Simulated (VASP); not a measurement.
# SiP (Pm-3m) in VASP: notebook

Runs on SiP. Level: PBE. Tasks: single point, relaxation of cell and atoms.

Everything below comes from runs of VASP 6.6.1. Logs are shortened: lines on timing, memory, paths and dates and some standing lists are left out, and cuts for length are marked.

## (1) The cell of the first run

It takes space group Pm-3m (No. 221, cubic). Conventional cell: a = 3.052 Å, b = 3.052 Å, c = 3.052 Å, α = 90.00°, β = 90.00°, γ = 90.00°. Si (site symmetry m-3m) is surrounded by 8 P at 2.64 Å. Around P (site symmetry m-3m) lie 8 Si at 2.64 Å.

The cell was built by a generator and needn't be a form met in nature.

## (2) Single point, PBE (species swapped into the TiPd type (Pm-3m, No. 221))

File INCAR:

```
SYSTEM = SiP
ALGO = Normal
EDIFF = 1E-6
ENCUT = 520
GGA = PE
ISIF = 2
ISMEAR = 0
LASPH = .TRUE.
LCHARG = .FALSE.
LREAL = .FALSE.
LWAVE = .FALSE.
NBANDS = 12
NELM = 100
PREC = Accurate
SIGMA = 0.1
```

File KPOINTS:

```
k-points
0
G
  18 18 18
  0 0 0
```

File POSCAR:

```
SiP
1.0
    3.0519584090      0.0000000000      0.0000000000
    0.0000000000      3.0519584090      0.0000000000
    0.0000000000      0.0000000000      3.0519584090
Si P
1 1
Direct
    0.5000000000      0.5000000000      0.5000000000
    0.0000000000      0.0000000000      0.0000000000
```

Potentials or basis: VASP PAW PBE potentials, release 64 (Si, P).

Launch:

```sh
$ cat potpaw_PBE.64/Si/POTCAR potpaw_PBE.64/P/POTCAR > POTCAR
$ mpirun -np 1 vasp_std > vasp.out
```

OUTCAR:

```text
SYSTEM = SiP
   EDIFF = 1E-6
   ENCUT = 520
   GGA = PE
   ISIF = 2
   ISMEAR = 0
   LASPH = .TRUE.
   LREAL = .FALSE.
   NELM = 100
   PREC = Accurate

 ion  position               nearest neighbor table
   1  0.500  0.500  0.500-   2 2.64   2 2.64   2 2.64   2 2.64   2 2.64   2 2.64   2 2.64   2 2.64

   2  0.000  0.000  0.000-   1 2.64   1 2.64   1 2.64   1 2.64   1 2.64   1 2.64   1 2.64   1 2.64

  LATTYP: Found a simple cubic cell.
 ALAT       =     3.0519584090

  Lattice vectors:

 A1 = (   3.0519584090,   0.0000000000,   0.0000000000)
 A2 = (   0.0000000000,   3.0519584090,   0.0000000000)
 A3 = (   0.0000000000,   0.0000000000,   3.0519584090)

Analysis of symmetry for initial positions (statically):
=====================================================================
 Subroutine PRICEL returns:
 Original cell was already a primitive cell.

 Routine SETGRP: Setting up the symmetry group for a
 simple cubic supercell.

 Subroutine GETGRP returns: Found 48 space group operations
 (whereof 48 operations were pure point group operations)
 out of a pool of 48 trial point group operations.

The static configuration has the point symmetry O_h .

Analysis of symmetry for dynamics (positions and initial velocities):
=====================================================================
 Subroutine PRICEL returns:
 Original cell was already a primitive cell.

 Routine SETGRP: Setting up the symmetry group for a
 simple cubic supercell.

 Subroutine GETGRP returns: Found 48 space group operations
 (whereof 48 operations were pure point group operations)
 out of a pool of 48 trial point group operations.

The dynamic configuration has the point symmetry O_h .

 Subroutine INISYM returns: Found 48 space group operations
 (whereof 48 operations are pure point group operations),
 and found     1 'primitive' translations

----------------------------------------------------------------------------------------

                                     Primitive cell

  volume of cell :      28.4273

  direct lattice vectors                    reciprocal lattice vectors
     3.051958409  0.000000000  0.000000000     0.327658463  0.000000000  0.000000000
     0.000000000  3.051958409  0.000000000     0.000000000  0.327658463  0.000000000
     0.000000000  0.000000000  3.051958409     0.000000000  0.000000000  0.327658463

  length of vectors
     3.051958409  3.051958409  3.051958409     0.327658463  0.327658463  0.327658463

  position of ions in fractional coordinates (direct lattice)
     0.500000000  0.500000000  0.500000000
     0.000000000  0.000000000  0.000000000

  ion indices of the primitive-cell ions
   primitive index   ion index
                 1           1
                 2           2

----------------------------------------------------------------------------------------

 KPOINTS: k-points

Automatic generation of k-mesh.
 Grid dimensions read from file:
 generate k-points for:   18   18   18

 Generating k-lattice:

  Cartesian coordinates                     Fractional coordinates (reciprocal lattice)
     0.018203248  0.000000000  0.000000000     0.055555556  0.000000000  0.000000000
     0.000000000  0.018203248  0.000000000     0.000000000  0.055555556  0.000000000
     0.000000000  0.000000000  0.018203248     0.000000000  0.000000000  0.055555556

  Length of vectors
     0.018203248  0.018203248  0.018203248

  Shift w.r.t. Gamma in fractional coordinates (k-lattice)
     0.000000000  0.000000000  0.000000000

 Subroutine IBZKPT returns following result:
 ===========================================

 Found    220 irreducible k-points:

 Following reciprocal coordinates:
            Coordinates               Weight
  0.000000  0.000000  0.000000      1.000000
  0.055556  0.000000  0.000000      6.000000
  0.111111  0.000000  0.000000      6.000000
  0.166667  0.000000  0.000000      6.000000
  0.222222  0.000000  0.000000      6.000000
  0.277778  0.000000  0.000000      6.000000
[... 16 lines left out ...]
  0.277778  0.111111  0.000000     24.000000
  0.333333  0.111111  0.000000     24.000000
 [... further k-points ...]
   k-points           NKPTS =    220   k-points in BZ     NKDIM =    220   number of bands    NBANDS=     12
   number of dos      NEDOS =    301   number of ions     NIONS =      2
   total plane-waves  NPLWV =  13824
   dimension x,y,z NGX =    24 NGY =   24 NGZ =   24
   dimension x,y,z NGXF=    48 NGYF=   48 NGZF=   48
   ions per type =               1   1
   NGX,Y,Z   is equivalent  to a cutoff of  13.07, 13.07, 13.07 a.u.
   NGXF,Y,Z  is equivalent  to a cutoff of  26.15, 26.15, 26.15 a.u.
 SYSTEM =  SiP
   PREC   = accura    normal or accurate (medium, high low for compatibility)
   ISTART =      0    job   : 0-new  1-cont  2-samecut
   ICHARG =      2    charge: 1-file 2-atom 10-const
   ISPIN  =      1    spin polarized calculation?
   LNONCOLLINEAR =      F non collinear calculations
   LSORBIT =      F    spin-orbit coupling
   LASPH  =      T    aspherical Exc in radial PAW
   ENCUT  =  520.0 eV  38.22 Ry    6.18 a.u.   5.67  5.67  5.67*2*pi/ulx,y,z
   NELM   =    100;   NELMIN=  2; NELMDL= -5     # of ELM steps
   EDIFF  = 0.1E-05   stopping-criterion for ELM
   LREAL  =      F    real-space projection
   EDIFFG = 0.1E-04   stopping-criterion for IOM
   NSW    =      0    number of steps for IOM
   IBRION =     -1    ionic relax: 0-MD 1-quasi-New 2-CG
   NFREE  =      0    steps in history (QN), initial steepest desc. (CG)
   ISIF   =      2    stress and relaxation
   ISYM   =      2    0-nonsym 1-usesym 2-fastsym
   POTIM  = 0.5000    time-step for ionic-motion
   TEBEG  =    0.0;   TEEND  =   0.0 temperature during run
   PSTRESS=    0.0 pullay stress
   NELECT =       9.0000    total number of electrons
   NUPDOWN=      -1.0000    fix difference up-down
   EMIN   =  10.00;   EMAX   =-10.00  energy-range for DOS
   EFERMI =   0.00;   METHOD = LEGACY
   ISMEAR =     0;   SIGMA  =   0.10  broadening in eV -4-tet -1-fermi 0-gaus
   EFERMI_NEDOS =   21; number of points for ismear=-14 and -15
   IALGO  =     38    algorithm
   IMIX   =      4    mixing-type and parameters
     AMIX     =   0.40;   BMIX     =  1.00
     AMIX_MAG =   1.60;   BMIX_MAG =  1.00
  volume/ion in A,a.u.               =      14.21        95.92
  Fermi-wavevector in a.u.,A,eV,Ry     =   1.115776  2.108511 16.938659  1.244956
  Thomas-Fermi vector in A             =   2.252384
   LORBIT       =      0    0 simple, 1 ext, 2 COOP (PROOUT), +10 PAW based schemes
   GGA     = PE    functional components
   LHFCALC =     F    Hartree Fock is set to
   AEXX    =    0.0000 exact exchange contribution
   IVDW    =     0    specifies the selected vdW correction
   LEPSILON=     F    determine dielectric tensor
   LRPA    =     F    only Hartree local field effects (RPA)
 non-spin polarized calculation
 Gauss-broadening in eV      SIGMA  =   0.10
  energy-cutoff  :      520.00
  volume of cell :       28.43
 maximum number of plane-waves:       784
 NGX is ok and might be reduce to    24
   NGX = 11   NGY = 11   NGZ = 11

 number of electron       8.9999999 magnetization

 Free energy of the ion-electron system (eV)
  ---------------------------------------------------
  ext. energy  EPLUGINS =         0.00000000
  ---------------------------------------------------
  free energy    TOTEN  =        -9.76959404 eV

  energy without entropy =       -9.76644261  energy(sigma->0) =       -9.76801832

 E-fermi :  10.0997     XC(G=0): -11.4157

 val. band max:       10.0802669181   @ k =   0.4444   0.4444   0.1667
 cond. band min:      10.1003974474   @ k =   0.4444   0.4444   0.2778
 fundamental gap:      0.0201305293
 Fermi energy:        10.0997120914

 k-point     1 :       0.0000    0.0000    0.0000
  band No.  band energies     occupation
      1      -5.4479      2.00000
      2       8.4278      2.00000
      3       8.4278      2.00000
      4       8.4278      2.00000
      5       8.7725      2.00000
      6      12.4927      0.00000
      7      12.4927      0.00000
      8      19.7541      0.00000
      9      19.7541      0.00000
     10      19.7541      0.00000
     11      22.4700      0.00000
     12      22.4700      0.00000

 k-point     2 :       0.0556    0.0000    0.0000
  band No.  band energies     occupation
      1      -5.4016      2.00000
      2       7.4931      2.00000
      3       8.4685      2.00000
      4       8.4685      2.00000
      5       9.3670      2.00000
      6      12.5412      0.00000
      7      12.9494      0.00000
      8      19.4246      0.00000
      9      19.4246      0.00000
     10      19.5768      0.00000
     11      22.5164      0.00000
     12      22.6798      0.00000

 k-point     3 :       0.1111    0.0000    0.0000
  band No.  band energies     occupation
      1      -5.2628      2.00000
      2       6.2478      2.00000
      3       8.5903      2.00000
      4       8.5903      2.00000
      5       9.8090      1.99996
      6      12.6867      0.00000
      7      14.0957      0.00000
      8      18.6568      0.00000
      9      18.6568      0.00000
     10      19.1035      0.00000
     11      22.6553      0.00000
     12      23.1193      0.00000
[... 286 lines left out ...]
 k-point    23 :       0.2778    0.1111    0.0000
  band No.  band energies     occupation
      1      -4.1211      2.00000
      2       2.7166      2.00000
      3       7.4718      2.00000
      4       9.5801      2.00000
      5      11.9531      0.00000
      6      13.7372      0.00000
      7      15.1773      0.00000
      8      15.8368      0.00000
      9      17.4723      0.00000
     10      19.6936      0.00000
     11      21.3745      0.00000
     12      21.5248      0.00000

 k-point    24 :       0.3333    0.1111    0.0000
  band No.  band energies     occupation
      1      -3.6341      2.00000
      2       1.6280      2.00000
      3       7.9142      2.00000
      4       9.9892      1.88180
      5      12.3761      0.00000
      6      12.8650      0.00000
      7      14.9617      0.00000
      8      15.6019      0.00000
      9      16.8082      0.00000
     10      20.4156      0.00000
     11      21.4538      0.00000
     12      21.9214      0.00000

 [... further k-points ...]
[... 5 lines left out ...]
  --------------------------------------------------------------------------------------
  -------------------------------------------------------------------------------------
  Total       -0.0130912     -0.0130912     -0.0130912      0.0000000     -0.0000000      0.0000000
  in kB       -0.7378278     -0.7378278     -0.7378278      0.0000000     -0.0000000      0.0000000
  external PRESSURE =      -0.7378278 kB  Pullay stress =       0.0000000 kB

 VOLUME and BASIS-vectors are now :
 -----------------------------------------------------------------------------
  energy-cutoff  :      520.00
  volume of cell :       28.43
      direct lattice vectors                 reciprocal lattice vectors
     3.051958409  0.000000000  0.000000000     0.327658463  0.000000000  0.000000000
     0.000000000  3.051958409  0.000000000     0.000000000  0.327658463  0.000000000
     0.000000000  0.000000000  3.051958409     0.000000000  0.000000000  0.327658463

 POSITION                                       TOTAL-FORCE (eV/Angst)
 -----------------------------------------------------------------------------------
      1.52598      1.52598      1.52598         0.000000      0.000000      0.000000
      0.00000      0.00000      0.00000         0.000000      0.000000      0.000000
 -----------------------------------------------------------------------------------
    total drift:                               -0.000000      0.000000      0.000000

  FREE ENERGIE OF THE ION-ELECTRON SYSTEM (eV)
  ---------------------------------------------------
  free  energy   TOTEN  =        -9.7695940360 eV

  energy  without entropy=       -9.7664426102  energy(sigma->0) =       -9.76801832
```

It took 25 s on 1 thread of AMD EPYC 9R14 (Zen 4), shared host; peak memory 0.15 GiB.

What came out:

```yaml
Free_energy: -9.7696 eV
Pressure: -0.1 GPa
Band_gap_on_the_k_mesh: none (metal or under the smearing width)
```

## (3) Relaxation of cell and atoms, PBE (species swapped into the TiPd type (Pm-3m, No. 221))

File INCAR:

```
ALGO = Normal
EDIFF = 1E-6
EDIFFG = -0.01
ENCUT = 600
GGA = PE
IBRION = 2
ISIF = 3
ISMEAR = 0
LASPH = T
LCHARG = F
LREAL = F
LWAVE = F
NELM = 100
NSW = 100
PREC = Accurate
SIGMA = 0.1
```

File KPOINTS:

```
k-points
0
Gamma
  18 18 18
```

File POSCAR:

```
SiP
1.0
    3.0739207547      0.0000000000      0.0000000000
    0.0000000000      3.0739207547      0.0000000000
    0.0000000000      0.0000000000      3.0739207547
Si P
1 1
Direct
    0.5000000000      0.5000000000      0.5000000000
    0.0000000000      0.0000000000      0.0000000000
```

Potentials or basis: VASP PAW PBE potentials, release 64 (Si, P).

Launch:

```sh
$ cat potpaw_PBE.64/Si/POTCAR potpaw_PBE.64/P/POTCAR > POTCAR
$ mpirun -np 1 vasp_std > vasp.out
```

It took 55 s on 1 thread of AMD EPYC 9R14 (Zen 4), shared host; peak memory 0.17 GiB.

It converged, with:

```yaml
Free_energy: -9.7699 eV
Relaxed_volume: 14.20 Å³/atom
Relaxed_cell: a = 3.051 Å, b = 3.051 Å, c = 3.051 Å, α = 90.00°, β = 90.00°, γ = 90.00°
Space_group_after_relaxing_to_0.05_Å: Pm-3m (No. 221)
Energy_gained_by_relaxing: 2.1 meV/atom
Ionic_steps: 3
Pressure_after_relaxing: 0.0 GPa
```

The path:
```tsv
step	energy change (eV)	largest force (eV/Å)	pressure (GPa)	volume (Å³)
1	0.0000	0.0000	-2.02	29.05
2	-0.0040	0.0000	0.45	28.28
3	-0.0042	0.0000	0.01	28.41
```

Final structure:
```
Si P
1.0
     3.05125    0.00000    0.00000
     0.00000    3.05125    0.00000
     0.00000    0.00000    3.05125
Si P
1 1
Direct
  0.50000 0.50000 0.50000
  0.00000 0.00000 0.00000
```

Levels at points of the mesh, in eV from the Fermi level:
```tsv
k point	band 1	band 2	band 3	band 4	band 5	band 6	band 7	band 8
(0.00, 0.00, 0.00)	-15.55	-1.67	-1.67	-1.67	-1.32	2.39	2.39	9.66
(0.50, 0.00, 0.00)	-12.50	-10.86	0.78	0.78	2.80	3.02	3.02	3.62
(0.50, 0.50, 0.00)	-9.94	-7.27	-7.27	-6.86	2.50	5.76	6.93	6.93
(0.50, 0.50, 0.50)	-7.70	-4.24	-4.24	-4.24	-3.33	-2.84	-2.84	-2.84
```

Caveat: the bands computed are all filled at some k points, so no gap is given.

(Part 1 of 2 ends here.)
